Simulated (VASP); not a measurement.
# Pr3Br2 (Pm-3m) in VASP: a series of runs, part 2 of 3

VASP 6.6.1.

## (3) Single point, PBE

This run uses another cell than the first one, of 36.08 Å³/atom.

INCAR reads:

```
ALGO = Normal
EDIFF = 1E-6
ENCUT = 500
GGA = PE
GGA_COMPAT = False
ISIF = 2
ISMEAR = 0
LASPH = True
LCHARG = False
LMAXMIX = 6
LREAL = False
LWAVE = False
NBANDS = 32
NELM = 200
PREC = Accurate
SIGMA = 0.1
```

KPOINTS reads:

```
k-points
0
Gamma
  4 4 4
```

POSCAR reads:

```
Pr3Br2
1.0
    5.6503111676      0.0000000000      0.0000000000
    0.0000000000      5.6503111676      0.0000000000
    0.0000000000      0.0000000000      5.6503111676
Pr Br
3 2
Direct
    0.0000000000      0.5000000000      0.5000000000
    0.5000000000      0.0000000000      0.5000000000
    0.5000000000      0.5000000000      0.0000000000
    0.0000000000      0.0000000000      0.0000000000
    0.5000000000      0.5000000000      0.5000000000
```

Potentials or basis: VASP PAW PBE potentials, release 64 (Pr_3, Br), 4f in core.

Launch:

```sh
> cat potpaw_PBE.64/Pr_3/POTCAR potpaw_PBE.64/Br/POTCAR > POTCAR
> mpirun -np 1 vasp_std > vasp.out
```

OUTCAR:

```text
EDIFF = 1E-6
   ENCUT = 500
   GGA = PE
   ISIF = 2
   ISMEAR = 0
   LASPH = True
   LREAL = False
   NELM = 200
   PREC = Accurate

 ion  position               nearest neighbor table
   1  0.000  0.500  0.500-   5 2.83   5 2.83
   2  0.500  0.000  0.500-   5 2.83   5 2.83
   3  0.500  0.500  0.000-   5 2.83   5 2.83
   4  0.000  0.000  0.000-
   5  0.500  0.500  0.500-   1 2.83   2 2.83   3 2.83   3 2.83   2 2.83   1 2.83

  LATTYP: Found a simple cubic cell.
 ALAT       =     5.6503111676

  Lattice vectors:

 A1 = (   5.6503111676,   0.0000000000,   0.0000000000)
 A2 = (   0.0000000000,   5.6503111676,   0.0000000000)
 A3 = (   0.0000000000,   0.0000000000,   5.6503111676)

Analysis of symmetry for initial positions (statically):
=====================================================================
 Subroutine PRICEL returns:
 Original cell was already a primitive cell.

 Routine SETGRP: Setting up the symmetry group for a
 simple cubic supercell.

 Subroutine GETGRP returns: Found 48 space group operations
 (whereof 48 operations were pure point group operations)
 out of a pool of 48 trial point group operations.

The static configuration has the point symmetry O_h .

Analysis of symmetry for dynamics (positions and initial velocities):
=====================================================================
 Subroutine PRICEL returns:
 Original cell was already a primitive cell.

 Routine SETGRP: Setting up the symmetry group for a
 simple cubic supercell.

 Subroutine GETGRP returns: Found 48 space group operations
 (whereof 48 operations were pure point group operations)
 out of a pool of 48 trial point group operations.

The dynamic configuration has the point symmetry O_h .
[... 105 lines left out ...]
   ISMEAR =     0;   SIGMA  =   0.10  broadening in eV -4-tet -1-fermi 0-gaus
   EFERMI_NEDOS =   21; number of points for ismear=-14 and -15
   IALGO  =     38    algorithm
   IMIX   =      4    mixing-type and parameters
     AMIX     =   0.40;   BMIX     =  1.00
     AMIX_MAG =   1.60;   BMIX_MAG =  1.00
  volume/ion in A,a.u.               =      36.08       243.47
  Fermi-wavevector in a.u.,A,eV,Ry     =   1.045607  1.975910 14.875164  1.093294
  Thomas-Fermi vector in A             =   2.180410
   LORBIT       =      0    0 simple, 1 ext, 2 COOP (PROOUT), +10 PAW based schemes
   GGA     = PE    functional components
   LHFCALC =     F    Hartree Fock is set to
   AEXX    =    0.0000 exact exchange contribution
   IVDW    =     0    specifies the selected vdW correction
   LEPSILON=     F    determine dielectric tensor
   LRPA    =     F    only Hartree local field effects (RPA)
 non-spin polarized calculation
 Gauss-broadening in eV      SIGMA  =   0.10
  energy-cutoff  :      500.00
  volume of cell :      180.39
 maximum number of plane-waves:      4632
 NGX is ok and might be reduce to    42
   NGX = 21   NGY = 21   NGZ = 21

 number of electron      46.9999991 magnetization

 Free energy of the ion-electron system (eV)
  ---------------------------------------------------
  ext. energy  EPLUGINS =         0.00000000
  ---------------------------------------------------
  free energy    TOTEN  =       -18.55500599 eV

  energy without entropy =      -18.49172571  energy(sigma->0) =      -18.52336585

 E-fermi :   3.5072     XC(G=0):  -8.8792

 val. band max:        3.4826470018   @ k =   0.5000   0.2500   0.0000
 cond. band min:       3.5236576901   @ k =   0.5000   0.0000   0.0000
 fundamental gap:      0.0410106882
 Fermi energy:         3.5072330090

 k-point     1 :       0.0000    0.0000    0.0000
  band No.  band energies     occupation
      1     -33.6732      2.00000
      2     -33.6089      2.00000
      3     -33.6089      2.00000
      4     -15.9894      2.00000
      5     -15.9894      2.00000
      6     -15.9894      2.00000
[... 339 lines left out ...]
     31       6.1640      0.00000
     32       6.1640      0.00000

------------------------ aborting loop because EDIFF is reached ----------------------------------------

  FORCE on cell =-STRESS in cart. coord.  units (eV):
  Direction    XX          YY          ZZ          XY          YZ          ZX
  --------------------------------------------------------------------------------------
  -------------------------------------------------------------------------------------
  Total        0.2080645      0.2080645      0.2080645     -0.0000000     -0.0000000      0.0000000
  in kB        1.8479557      1.8479557      1.8479557     -0.0000000     -0.0000000      0.0000000
  external PRESSURE =       1.8479557 kB  Pullay stress =       0.0000000 kB

 VOLUME and BASIS-vectors are now :
 -----------------------------------------------------------------------------
  energy-cutoff  :      500.00
  volume of cell :      180.39
      direct lattice vectors                 reciprocal lattice vectors
     5.650311168  0.000000000  0.000000000     0.176981403  0.000000000  0.000000000
     0.000000000  5.650311168  0.000000000     0.000000000  0.176981403  0.000000000
     0.000000000  0.000000000  5.650311168     0.000000000  0.000000000  0.176981403

 POSITION                                       TOTAL-FORCE (eV/Angst)
 -----------------------------------------------------------------------------------
      0.00000      2.82516      2.82516         0.000000      0.000000      0.000000
      2.82516      0.00000      2.82516         0.000000      0.000000      0.000000
      2.82516      2.82516      0.00000         0.000000      0.000000      0.000000
      0.00000      0.00000      0.00000         0.000000      0.000000      0.000000
      2.82516      2.82516      2.82516         0.000000      0.000000      0.000000
 -----------------------------------------------------------------------------------
    total drift:                                0.000000     -0.000000      0.000000

  FREE ENERGIE OF THE ION-ELECTRON SYSTEM (eV)
  ---------------------------------------------------
  free  energy   TOTEN  =       -18.5550059919 eV

  energy  without entropy=      -18.4917257070  energy(sigma->0) =      -18.52336585
```

stdout:

```text
POSCAR found type information on POSCAR PrBr
 POSCAR found :  2 types and       5 ions
 scaLAPACK will be used
 LDA part: xc-table for (Slater+PW92), standard interpolation
 POSCAR, INCAR and KPOINTS ok, starting setup
 FFT: planning ... GRIDC
 FFT: planning ... GRID_SOFT
 FFT: planning ... GRID
 WAVECAR not read
 entering main loop
```

Wall time 62 s (1 thread of Intel Xeon Platinum 8488C (Sapphire Rapids), shared host); peak memory 0.27 GiB.

What came out:

| Property | Result |
| --- | --- |
| Free energy | -18.5550 eV |
| Pressure | 0.2 GPa |
| Band gap on the k mesh | zero (an odd number of electrons rules out a gap without spin polarisation) |

Caveat: spin-orbit coupling is left out, which moves the levels of the heavy elements; the 4f electrons are frozen in the core, so they carry no moment and show no levels; an odd number of electrons without spin polarisation forces a metal; a magnetic or distorted state may lie lower; the run has no spin polarisation. Spin polarisation is off, so any magnetic state and its effect on volume and gap are missing.

## (4) Relaxation of cell and atoms, PBE

INCAR reads:

```
SYSTEM = Pr3Br2
PREC = Accurate
ENCUT = 500
EDIFF = 1E-7
ISMEAR = 0
SIGMA = 0.1
LREAL = .FALSE.
LASPH = .TRUE.
NELM = 200
ALGO = Normal
ISIF = 3
LWAVE = .FALSE.
LCHARG = .FALSE.
GGA = PE
IBRION = 2
NSW = 90
EDIFFG = -0.04
GGA_COMPAT = .FALSE.
NELMIN = 4
LMAXMIX = 6
```

KPOINTS reads:

```
Automatic mesh
0
G
  4 4 4
  0 0 0
```

Changes to POSCAR since step 3:

```diff
@@ -2,5 +2,5 @@
 1.0
-    5.6503111676      0.0000000000      0.0000000000
-    0.0000000000      5.6503111676      0.0000000000
-    0.0000000000      0.0000000000      5.6503111676
+    4.7208912500      0.0000000000      0.0000000000
+    0.0000000000      4.7208912500      0.0000000000
+    0.0000000000      0.0000000000      4.7208912500
 Pr Br
```

Launch:

```sh
> cat potpaw_PBE.64/Pr_3/POTCAR potpaw_PBE.64/Br/POTCAR > POTCAR
> mpirun -np 1 vasp_std > vasp.out
```

Wall time 3.9 min (1 thread of Intel Xeon Platinum 8488C (Sapphire Rapids), shared host); peak memory 0.22 GiB.

The run converged. Its results:

```yaml
Free_energy: -18.5398 eV
Relaxed_volume: 36.15 Å³/atom
Relaxed_cell: a = 5.654 Å, b = 5.654 Å, c = 5.654 Å, α = 90.00°, β = 90.00°, γ = 90.00°
Space_group_after_relaxing_to_0.1_Å: Pm-3m (No. 221)
Energy_gained_by_relaxing: 1979.3 meV/atom
Ionic_steps: 5
Pressure_after_relaxing: 0.1 GPa
Band_gap_on_the_k_mesh: zero (an odd number of electrons rules out a gap without spin polarisation)
```

The path:
```tsv
step	energy change (eV)	largest force (eV/Å)	pressure (GPa)	volume (Å³)
1	0.0000	0.0000	68.07	105.21
2	-6.3939	0.0000	-5.16	308.51
3	-9.8895	0.0000	-0.65	184.48
4	-9.8951	0.0000	-0.30	182.60
5	-9.8964	0.0000	0.07	180.76
```

Final structure:
```yaml
crystal:
  lattice:
    - [5.65420, 0.00000, 0.00000]
    - [0.00000, 5.65420, 0.00000]
    - [0.00000, 0.00000, 5.65420]
  atoms:
    - { symbol: Pr, position: [0.00000, 0.50000, 0.50000] }
    - { symbol: Pr, position: [0.50000, 0.00000, 0.50000] }
    - { symbol: Pr, position: [0.50000, 0.50000, 0.00000] }
    - { symbol: Br, position: [0.00000, 0.00000, 0.00000] }
    - { symbol: Br, position: [0.50000, 0.50000, 0.50000] }
```

Levels at points of the mesh, in eV from the Fermi level:
| k point | band 20 | band 21 | band 22 | band 23 | band 24 | band 25 | band 26 | band 27 |
| --- | --- | --- | --- | --- | --- | --- | --- | --- |
| (0.00, 0.00, 0.00) | -3.77 | -1.98 | -1.47 | -1.47 | -1.47 | -0.87 | -0.87 | 1.44 |
| (0.50, 0.00, 0.00) | -3.92 | -1.26 | -0.48 | -0.07 | 0.02 | 0.02 | 0.21 | 1.32 |
| (0.50, 0.50, 0.00) | -4.00 | -0.05 | -0.05 | 0.46 | 0.46 | 0.46 | 0.79 | 0.98 |
| (0.50, 0.50, 0.50) | -3.96 | -0.33 | -0.16 | -0.16 | -0.16 | 0.61 | 0.61 | 0.61 |

Caveat: the volume moved by over 15 % at a fixed basis, so the end points are rough; spin-orbit coupling is left out, which moves the levels of the heavy elements; the 4f electrons are frozen in the core, so they carry no moment and show no levels; an odd number of electrons without spin polarisation forces a metal; a magnetic or distorted state may lie lower; the run has no spin polarisation. Spin polarisation is off, so any magnetic state and its effect on volume and gap are missing.

(Part 2 of 3 ends here.)

The gap in the log of VASP goes by the Fermi energy; the results here count the filled bands.